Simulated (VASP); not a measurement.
CaF2 (fluorite):

```
CaF2
1.0
    0.00000     2.73000     2.73000
    2.73000     0.00000     2.73000
    2.73000     2.73000     0.00000
Ca F
1 2
Direct
  0.00000   0.00000   0.00000
  0.25000   0.25000   0.25000
  0.75000   0.75000   0.75000
```

The lowest empty band near Γ, direction [110], from PBE with spin-orbit coupling in VASP (PAW); its two spin partners are averaged. The gap over the points computed is 7.28 eV, and the next band on that side lies 1.88 eV away at the edge.

Run with 520 eV cut-off, 8×8×8 Γ-centred mesh, Gaussian smearing of 0.050 eV, potentials Ca_sv F.

```json
[
 {"distance from the edge in k (1/Å)": "0.025", "distance in energy (meV)": "4.3"},
 {"distance from the edge in k (1/Å)": "0.035", "distance in energy (meV)": "8.4"},
 {"distance from the edge in k (1/Å)": "0.050", "distance in energy (meV)": "17.2"},
 {"distance from the edge in k (1/Å)": "0.070", "distance in energy (meV)": "33.6"}
]
```

**Question.** Fit E(1 + αE) = ħ²k²/2m* (ħ²/2m0 = 3.810 eV Å²) and predict the row at 0.095 1/Å.

**Answer.** The rows don't resolve α, so a parabola serves: the electron mass is m* = 0.555 m0, and so 61.9 meV. The run gave 61.6 meV, -0.3 meV from the fit.

Left out are points under 3 meV from the edge, since the levels carry 0.1 meV, and points farther than half the way to the next band.

The compound is CaF2 in the fluorite structure. The cell was not relaxed at this level.
